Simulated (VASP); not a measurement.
Computed with r2SCAN meta-GGA, VASP's PBE PAW potentials (set 64) (plane waves; VASP).

Gaps are without spin-orbit coupling.

```yaml
volume_per_atom: 21.26 Å³/atom
band gap (over mesh and band path): 0.66 eV
smallest direct gap (over mesh and band path): 0.77 eV
```

Question: Which relaxed crystal gives these values?
(A) Tl3VSe4, I-43m (217)
(B) SiGe, P6_3mc (186)
(C) LiMgBN2, I-4m2 (119)
(D) As, R-3m (166)

Answer: B, SiGe, P6_3mc (186)
